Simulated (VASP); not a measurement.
From an unnamed-code input to VASP: LaBi (zincblende)

Unnamed-code input

```yaml
crystal:
  lattice:
    - [0.0, 3.6940207877, 3.6940207877]
    - [3.6940207877, 0.0, 3.6940207877]
    - [3.6940207877, 3.6940207877, 0.0]
  atoms:
    - { symbol: La, position: [0.0, 0.0, 0.0] }
    - { symbol: Bi, position: [0.25, 0.25, 0.25] }
kpoints:
  mp_grid: { grid: [6, 6, 6] }
  band_path:
    path:
      - [0.0, 0.0, 0.0]
      - [-0.5, -0.5, 0.0]
      - [-0.375, -0.375, 0.25]
      - [-0.375, 0.0, 0.375]
      - [0.0, 0.0, 0.5]
      - [-0.5, -0.25, 0.25]
      - [0.25, -0.5, -0.25]
    npoints: 1
hamiltonian:
  xc: r2scan
scf:
  occupations: { method: fixed }
  n_extra_bands: 4
output:
  forces: true
  stress: true
  eigenvalues: true
  write_density: true
  write_potential: true
  elf: true
  volumetric_format: npy
```

Problem. Which VASP files do the same job?

Solution. 

INCAR

```
ENCUT = 520
IBRION = -1
METAGGA = R2SCAN
NSW = 0
LWAVE = .FALSE.
PREC = Accurate
ALGO = Normal
LCHARG = .FALSE.
NBANDS = 20
EDIFF = 1E-7
LREAL = .FALSE.
LASPH = .TRUE.
SIGMA = 0.01
NELM = 120
ISIF = 2
ISMEAR = 0
```

KPOINTS

```
KPOINTS created by Atomic Simulation Environment
0
Gamma
6 6 6
0 0 0
```

KPOINTS_OPT

```
special points
7
Reciprocal
0.0000000000 0.0000000000 0.0000000000 1
-0.5000000000 -0.5000000000 0.0000000000 1
-0.3750000000 -0.3750000000 0.2500000000 1
-0.3750000000 0.0000000000 0.3750000000 1
0.0000000000 0.0000000000 0.5000000000 1
-0.5000000000 -0.2500000000 0.2500000000 1
0.2500000000 -0.5000000000 -0.2500000000 1
```

POSCAR

```
La Bi
 1.0000000000000000
     0.0000000000000000    3.6940207877352056    3.6940207877352056
     3.6940207877352056    0.0000000000000000    3.6940207877352056
     3.6940207877352056    3.6940207877352056    0.0000000000000000
 La  Bi
   1   1
Cartesian
  0.0000000000000000 -0.0000000000000000  0.0000000000000000
  1.8470103938676026  1.8470103938676026  1.8470103938676026
```

VASP ran with the recommended PBE PAW datasets (26 valence electrons in the cell). Other inputs would serve too.

|  | unnamed code | VASP |
| --- | --- | --- |
| gap between bands v and c | 1.48 eV | 1.48 eV |
| least direct gap | 1.48 eV | 1.48 eV |
| pressure | 0.0 GPa | -0.1 GPa |

Datasets and cutoffs are each program's own. VASP's cell holds 26 valence electrons and the unnamed code's 26. The unnamed code's stress includes a Pulay correction; VASP's doesn't.

Time and hardware: the r2SCAN single point behind this (2 atoms in its input) took 1.8 min (wall time) on one MPI rank of Intel Xeon 6975P-C. Command: `mpirun -np 1 vasp_std`. The host was shared with other jobs, which can slow a run.
